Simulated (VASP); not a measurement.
Calculation: LDA (Ceperley-Alder, Perdew-Zunger), VASP's LDA PAW potentials (set 64) (plane waves; VASP 6.6.1).

Gaps are without spin-orbit coupling. LiCrO2 was run ferromagnetic, in a cell with one Cr atom; the real compound orders antiferromagnetically at low temperature.

Task: Order these relaxed crystals by band gap, smallest first: BN, P6_3mc (186); AlClO, Pmmn (59); BeS, F-43m (216); LiCrO2, R-3m (166).

Result: LiCrO2, R-3m (166) (0.33 eV), BeS, F-43m (216) (2.83 eV), BN, P6_3mc (186) (4.91 eV), AlClO, Pmmn (59) (5.80 eV)
